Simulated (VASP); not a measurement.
VASP runs on NaF (rock salt) share one base input (PBE GGA, plane waves, VASP's PBE PAW potentials (set 64)) and change the settings named in each case.

### KPOINTS
```
kpoints
0
gamma
 9 9 9
0 0 0
```

**POSCAR**
```
NaF
3.3393820
  0.0000000000   0.7071068838   0.7071068838
  0.7071068838   0.0000000000   0.7071068838
  0.7071068838   0.7071068838   0.0000000000
Na F
1 1
Cartesian
  0.0000000000   0.0000000000   0.0000000000
  0.7071068838   0.7071068838   0.7071068838
```

**INCAR**
```
SYSTEM = NaF
PREC = Accurate
ENCUT = 520
EDIFF = 1E-6
NELM = 100
ALGO = Normal
LREAL = .FALSE.
LASPH = .TRUE.
ISMEAR = 0
SIGMA = 0.05
GGA = PE
LWAVE = .FALSE.
LCHARG = .FALSE.
ISIF = 2
```

POTCAR, in this order: Na_pv F (PBE.64 set). Program: vasp_std.

| change | gap on the mesh (eV) | irreducible k-points |
|---|---|---|
| base run | 6.00 | 35 |
| KPOINTS 6×6×6 Monkhorst-Pack mesh | [?] | [?] |
| KPOINTS 7×7×7 Monkhorst-Pack mesh | 6.00 | 20 |
| KPOINTS 8×8×8 Monkhorst-Pack mesh | 6.15 | 60 |
| KPOINTS 11×11×11 Monkhorst-Pack mesh | 6.00 | 56 |

Question: What belongs in the gaps?

Answer: 
- KPOINTS 6×6×6 Monkhorst-Pack mesh, gap on the mesh (eV): 6.26
- KPOINTS 6×6×6 Monkhorst-Pack mesh, irreducible k-points: 28

The compound is NaF in the rock salt structure. The cell was not relaxed at this level.
